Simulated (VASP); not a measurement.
All values below come from vdW-DF-cx, VASP's PBE PAW potentials (set 64) (plane waves; VASP).

VASP ran on this input.

**INCAR**
```
SYSTEM = CrO2
PREC = Accurate; ENCUT = 520; LREAL = .False.
LASPH = .True.; ICHARG = 11
EDIFF = 1E-7; NELM = 100; ALGO = Normal
LMAXMIX = 4
ISMEAR = 0; SIGMA = 0.05
GGA = CX; LUSE_VDW = .True.; AGGAC = 0.0
MAGMOM = 2*2.1 4*-0.1
ISPIN = 2
LWAVE = .False.; LCHARG = .False.; LORBIT = 11
```

### POSCAR
```
CrO2
1
    4.4011366243    -0.0000000000     0.0000000000
   -0.0000000000     4.4011366243     0.0000000000
    0.0000000000     0.0000000000     2.9011137246
Cr O
2 4
Direct
  1.0000000000   0.0000000000   0.0000000000
  0.5000000000   0.5000000000   0.5000000000
  0.3031878478   0.3031878478   0.0000000000
  0.8031878478   0.1968121522   0.5000000000
  0.1968121522   0.8031878478   0.5000000000
  0.6968121522   0.6968121522   0.0000000000
```

KPOINTS:
```
k-points along high-symmetry lines
10
Line-mode
Reciprocal
  0.000000   0.000000   0.000000 ! GAMMA
  0.000000   0.500000   0.000000 ! X

  0.000000   0.500000   0.000000 ! X
  0.500000   0.500000   0.000000 ! M

  0.500000   0.500000   0.000000 ! M
  0.000000   0.000000   0.000000 ! GAMMA

  0.000000   0.000000   0.000000 ! GAMMA
  0.000000   0.000000   0.500000 ! Z

  0.000000   0.000000   0.500000 ! Z
  0.000000   0.500000   0.500000 ! R

  0.000000   0.500000   0.500000 ! R
  0.500000   0.500000   0.500000 ! A

  0.500000   0.500000   0.500000 ! A
  0.000000   0.000000   0.500000 ! Z

  0.000000   0.500000   0.000000 ! X
  0.000000   0.500000   0.500000 ! R

  0.500000   0.500000   0.000000 ! M
  0.500000   0.500000   0.500000 ! A
```

POTCAR, in this order: Cr_pv O (PBE.64 set). Program: vasp_std. Read from the step before: CHGCAR.

What VASP printed:

File OSZICAR:
```
       N       E                     dE             d eps       ncg     rms          rms(c)
DAV:   1     0.558996126267E+03    0.55900E+03   -0.27651E+04 10808   0.182E+03
DAV:   2     0.127947760543E+02   -0.54620E+03   -0.51686E+03 11910   0.516E+02
DAV:   3    -0.372578165692E+02   -0.50053E+02   -0.47075E+02 14220   0.152E+02
DAV:   4    -0.386793331460E+02   -0.14215E+01   -0.13803E+01 12606   0.253E+01
DAV:   5    -0.387359573068E+02   -0.56624E-01   -0.56509E-01 15744   0.408E+00
DAV:   6    -0.387369008987E+02   -0.94359E-03   -0.94325E-03 13088   0.464E-01
DAV:   7    -0.387369245475E+02   -0.23649E-04   -0.23649E-04 15940   0.598E-02
DAV:   8    -0.387369248808E+02   -0.33331E-06   -0.33315E-06 12212   0.655E-03
DAV:   9    -0.387369248902E+02   -0.94133E-08   -0.91081E-08  8418   0.101E-03
   1 F= -.38736925E+02 E0= -.38735633E+02  d E =-.258327E-02  mag=     4.0000
```

### OUTCAR
```



 magnetization (x)

# of ion       s       p       d       tot
------------------------------------------
    1        0.018   0.027   2.042   2.087
    2        0.018   0.027   2.042   2.087
    3       -0.004  -0.074   0.000  -0.077
    4       -0.004  -0.074   0.000  -0.077
    5       -0.004  -0.074   0.000  -0.077
    6       -0.004  -0.074   0.000  -0.077
--------------------------------------------------
tot          0.023  -0.241   4.084   3.866
```
(Selected blocks of OUTCAR.)

File OUTCAR:
```
 val. band max:        5.6807658534   @ k =   0.1667   0.1667   0.5000

 cond. band min:       5.7165599138   @ k =   0.1111   0.1111   0.5000



 spin component 1

 k-point     1 :       0.0000    0.0000    0.0000
  band No.  band energies     occupation
      1     -39.0570      1.00000
      2     -39.0570      1.00000
      3     -38.9153      1.00000
      4     -38.9153      1.00000
      5     -38.8412      1.00000
      6     -38.8258      1.00000
      7     -14.1220      1.00000
      8     -12.3528      1.00000
      9     -11.8622      1.00000
     10     -11.8622      1.00000
     11      -2.0169      1.00000
     12      -1.3700      1.00000
     13      -0.9050      1.00000
     14       0.2733      1.00000
     15       0.2733      1.00000
     16       1.7765      1.00000
     17       1.7765      1.00000
     18       2.2203      1.00000
     19       4.0279      1.00000
     20       4.1847      1.00000
     21       4.4337      1.00000
     22       4.4741      1.00000
     23       4.4741      1.00000
     24       4.6328      1.00000
     25       4.6328      1.00000
     26       4.6702      1.00000
     27       5.1182      1.00000
     28       6.8988      0.00000
     29       6.9933      0.00000
     30       9.5819      0.00000

 k-point     2 :       0.0000    0.0556    0.0000
  band No.  band energies     occupation
      1     -39.0568      1.00000
      2     -39.0568      1.00000
      3     -38.9155      1.00000
      4     -38.9155      1.00000
      5     -38.8411      1.00000
      6     -38.8260      1.00000
      7     -14.1096      1.00000
      8     -12.3596      1.00000
      9     -11.8736      1.00000
     10     -11.8646      1.00000
     11      -1.9918      1.00000
     12      -1.3576      1.00000
     13      -0.8830      1.00000
     14       0.2750      1.00000
     15       0.2768      1.00000
     16       1.7432      1.00000
     17       1.7643      1.00000
...
```

The density is held fixed in this step, so its total energy and stress have no physical meaning.

The compound is ferromagnetic CrO2 in the rutile structure. It was relaxed first. It comes out as a metal: the printed band edges are only the sampled levels nearest the Fermi level on either side, and their difference is no band gap.
